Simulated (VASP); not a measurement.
# PbTe, molecular dynamics at constant pressure: which settings are enough?

PbTe, Fm-3m (no. 225), 8 atoms in the cell. PBEsol, molecular dynamics; PAW potentials Pb_d, Te (PBE set). VASP 6.6.1.

Wanted: mean volume within 0.5 %; mean lengths of the cell vectors within 0.3 %.

Ensemble: NpT; Target temperature (K): 600.

POSCAR:
```
TePb
1.0
    6.4620000000      0.0000000000      0.0000000000
    0.0000000000      6.4620000000      0.0000000000
    0.0000000000      0.0000000000      6.4620000000
Pb Te
4 4
Direct
    0.0000000000      0.0000000000      0.0000000000
    0.0000000000      0.5000000000      0.5000000000
    0.5000000000      0.0000000000      0.5000000000
    0.5000000000      0.5000000000      0.0000000000
    0.5000000000      0.0000000000      0.0000000000
    0.5000000000      0.5000000000      0.5000000000
    0.0000000000      0.0000000000      0.5000000000
    0.0000000000      0.5000000000      0.0000000000
```

The series start from Cutoff (eV): 320; Precision and projection: Accurate, reciprocal space; Electronic threshold (eV): 1e-5. Each series keeps the choices made before it, and each single choice may use up half of a tolerance.

## Cutoff (eV)

| Cutoff (eV) | Mean volume (Å³/atom) | Mean lengths of the cell vectors, largest deviation against the largest value |
|---|---|---|
| 210 | 31.27 | 1.7 % |
| 240 | 32.52 | 0.31 % |
| 280 | 32.65 | 0.12 % |
| 320 | 32.56 | 0.23 % |
| 360 | 32.67 | 0.12 % |
| 410 (reference) | 32.77 | 0 % |

Chosen: 410; the next looser run is off by more than half of the tolerance, so convergence isn't shown beyond this value.

## Precision and projection

| Precision and projection | Mean volume (Å³/atom) | Mean lengths of the cell vectors, largest deviation against the largest value | Time (s) |
|---|---|---|---|
| Accurate, reciprocal space | 32.77 | 0 % | 288 |
| Accurate, Auto | 32.77 | 0.0016 % | 368 |
| Normal, Auto | 32.77 | 0.0031 % | 135 |
| Low, Auto | 32.6 | 0.24 % | 102 |

Chosen: Normal, Auto, the fastest of those that stay within half of the tolerance.

## Electronic threshold (eV)

| Electronic threshold (eV) | Mean volume (Å³/atom) | Mean lengths of the cell vectors, largest deviation against the largest value | Time (s) |
|---|---|---|---|
| 0.001 | 32.94 | 0.27 % | 107 |
| 0.0001 | 32.81 | 0.061 % | 116 |
| 1e-5 | 32.77 | 0.0062 % | 135 |
| 1e-6 (reference) | 32.78 | 0 % | 157 |

Chosen: 0.0001, the loosest value from which every tighter one stays within half of the tolerance.

## All choices together

| Input | Mean volume (Å³/atom) | Mean lengths of the cell vectors, largest deviation against the largest value | Time (s) |
|---|---|---|---|
| default cutoff, precision and lattice mass (naive) | 32.23 | 1.3 % | 54 |
| chosen settings | 32.81 | 0.061 % | 116 |
| reference settings throughout | 32.78 | 0 % | 333 |

The chosen settings stay within the tolerance of the reference run, but the reference itself isn't shown to be converged in: Cutoff (eV).

Values of the reference run: Mean lengths of the cell vectors: 6.388, 6.406, 6.426 Å.

## The input

INCAR:
```
SYSTEM = TePb
  GGA = PS
  PREC = Normal
  ENCUT = 410
  EDIFF = 1E-4
  NELMIN = 4
  NELM = 60
  ALGO = Normal
  LREAL = Auto
  LASPH = .True.
  ISMEAR = 0
  SIGMA = 0.05
  ISYM = 0
  LWAVE = .False.
  LCHARG = .False.
  IBRION = 0
  NSW = 100
  POTIM = 4.0
  TEBEG = 600
  TEEND = 600
  ISIF = 3
  MDALGO = 3
  LANGEVIN_GAMMA = 10 10
  LANGEVIN_GAMMA_L = 10
  PMASS = 20
  RANDOM_SEED = 779111 0 0
  KPAR = 4
  NCORE = 2
```

KPOINTS:
```
k-points
0
Monkhorst-Pack
  2 2 2
```

Commands:
```
cat potpaw_PBE.64/Pb_d/POTCAR potpaw_PBE.64/Te/POTCAR > POTCAR
mpirun -np 8 vasp_std > vasp.out
```

Limits: 400 fs of 8 atoms are too short for converged averages.

The chosen input took VASP 6.6.1 116 s on 8 cores (AMD EPYC 9R45 (Zen 5)), a shared host.

## An input that fails: cutoff far too low for a variable cell (with PREC = Low)

It runs to its end, but against the unchanged starting input it is off by 26 % in the mean volume, 10 % in the mean lengths of the cell vectors.

Changes against the starting input:
```
- PREC = Accurate
- ENCUT = 320
+ PREC = Low
+ ENCUT = 150
```
